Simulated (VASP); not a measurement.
Calculation: LDA (Ceperley-Alder, Perdew-Zunger) with spin-orbit coupling, VASP's LDA PAW potentials (set 64) (plane waves; VASP).

VASP input:

KPOINTS:
```
Automatic mesh
0
gamma
9 9 5
```

### KPOINTS_OPT
```
k-points along high-symmetry lines
5
Line-mode
Reciprocal
  0.000000   0.000000   0.000000 ! GAMMA
  0.500000   0.000000   0.000000 ! M

  0.500000   0.000000   0.000000 ! M
  0.333333   0.333333   0.000000 ! K

  0.333333   0.333333   0.000000 ! K
  0.000000   0.000000   0.000000 ! GAMMA

  0.000000   0.000000   0.000000 ! GAMMA
  0.000000   0.000000   0.500000 ! A

  0.000000   0.000000   0.500000 ! A
  0.500000   0.000000   0.500000 ! L

  0.500000   0.000000   0.500000 ! L
  0.333333   0.333333   0.500000 ! H

  0.333333   0.333333   0.500000 ! H
  0.000000   0.000000   0.500000 ! A

  0.500000   0.000000   0.500000 ! L
  0.500000   0.000000   0.000000 ! M

  0.333333   0.333333   0.500000 ! H
  0.333333   0.333333   0.000000 ! K
```

INCAR:
```
SYSTEM = TiTe2
PREC = Accurate
ENCUT = 400
EDIFF = 1E-6
NELM = 100
ALGO = Normal
LREAL = .FALSE.
LASPH = .TRUE.
ISMEAR = 0
SIGMA = 0.05
LMAXMIX = 4
LWAVE = .FALSE.
LCHARG = .FALSE.
LSORBIT = .TRUE.
MAGMOM = 0 0 0 0 0 0 0 0 0
GGA_COMPAT = .FALSE.
```

File POSCAR:
```
TiTe2
1
    3.6659537413    -0.0000000000    -0.0000000000
   -1.8329768706     3.1748090608     0.0000000000
   -0.0000000000    -0.0000000000     6.3113527179
Ti Te
1 2
Direct
  0.0000000000   1.0000000000   0.0000000000
  0.6666670000   0.3333330000   0.7292440803
  0.3333330000   0.6666670000   0.2707559197
```

POTCAR, in this order: Ti_sv Te (LDA.64 set). Program: vasp_ncl.

The run wrote:

OSZICAR:
```
       N       E                     dE             d eps       ncg     rms          rms(c)
DAV:   1     0.201411823457E+03    0.20141E+03   -0.91066E+03  3288   0.119E+03
DAV:   2     0.343011181604E+01   -0.19798E+03   -0.18995E+03  3552   0.348E+02
DAV:   3    -0.187644994953E+02   -0.22195E+02   -0.21355E+02  5048   0.108E+02
DAV:   4    -0.203897647137E+02   -0.16253E+01   -0.16182E+01  4608   0.245E+01
DAV:   5    -0.204847831942E+02   -0.95018E-01   -0.95008E-01  4416   0.487E+00    0.134E+01
DAV:   6    -0.203722465004E+02    0.11254E+00   -0.17762E+01  4312   0.423E+01    0.123E+01
DAV:   7    -0.187697397669E+02    0.16025E+01   -0.11611E+01  4264   0.343E+01    0.584E+00
DAV:   8    -0.185960023236E+02    0.17374E+00   -0.77864E-01  4072   0.780E+00    0.330E+00
DAV:   9    -0.185805061612E+02    0.15496E-01   -0.26121E-01  4416   0.423E+00    0.141E+00
DAV:  10    -0.185739672261E+02    0.65389E-02   -0.15945E-02  4360   0.138E+00    0.112E+00
DAV:  11    -0.185707848091E+02    0.31824E-02   -0.10214E-02  4336   0.105E+00    0.566E-01
DAV:  12    -0.185707567565E+02    0.28053E-04   -0.95510E-04  4160   0.277E-01    0.365E-01
DAV:  13    -0.185707439033E+02    0.12853E-04   -0.10641E-04  3840   0.106E-01    0.205E-01
DAV:  14    -0.185707097472E+02    0.34156E-04   -0.10005E-04  4080   0.607E-02    0.276E-02
DAV:  15    -0.185707131066E+02   -0.33594E-05   -0.32710E-05  4552   0.456E-02    0.210E-02
DAV:  16    -0.185707096704E+02    0.34362E-05   -0.60810E-06  3840   0.259E-02    0.912E-03
DAV:  17    -0.185707092826E+02    0.38777E-06   -0.78277E-07  2864   0.858E-03
   1 F= -.18570709E+02 E0= -.18569784E+02  d E =-.185135E-02  mag=    -0.0000     0.0000     0.0000
       N       E                     dE             ncg
```

### OUTCAR
```
------------------------ aborting loop because EDIFF is reached ----------------------------------------
  FORCE on cell =-STRESS in cart. coord.  units (eV):
  Direction    XX          YY          ZZ          XY          YZ          ZX
  --------------------------------------------------------------------------------------
  Total        0.0201720      0.0201720      0.0606261      0.0000000      0.0000000     -0.0000000
  in kB        0.4399796      0.4399796      1.3223403      0.0000000      0.0000000     -0.0000000
  external PRESSURE =       0.7340998 kB  Pullay stress =       0.0000000 kB
  volume of cell :       73.46
      direct lattice vectors                 reciprocal lattice vectors
     3.665953741  0.000000000  0.000000000     0.272780311  0.157489786  0.000000000
    -1.832976871  3.174809061  0.000000000     0.000000000  0.314979572  0.000000000
     0.000000000  0.000000000  6.311352718     0.000000000  0.000000000  0.158444639
 POSITION                                       TOTAL-FORCE (eV/Angst)
 -----------------------------------------------------------------------------------
      0.00000      0.00000      0.00000        -0.000000      0.000000      0.000000
      1.83298      1.05827      4.60252        -0.000000      0.000000      0.001127
     -0.00000      2.11654      1.70884         0.000000      0.000000     -0.001127
 -----------------------------------------------------------------------------------
    total drift:                                0.000000     -0.000000      0.000000
  FREE ENERGIE OF THE ION-ELECTRON SYSTEM (eV)
  ---------------------------------------------------
  free  energy   TOTEN  =       -18.5707092826 eV

  energy  without entropy=      -18.5688579336  energy(sigma->0) =      -18.56978361

 Ion:    1  E_soc:     -0.0149594

 Ion:    2  E_soc:     -0.2194456

 Ion:    3  E_soc:     -0.2194456
```
(Selected blocks of OUTCAR.)

The structure comes from a computed database's TiTe2 entry (P-3m1); how it stands against other phases isn't given here. It was relaxed first, which changed the volume by -14 %.
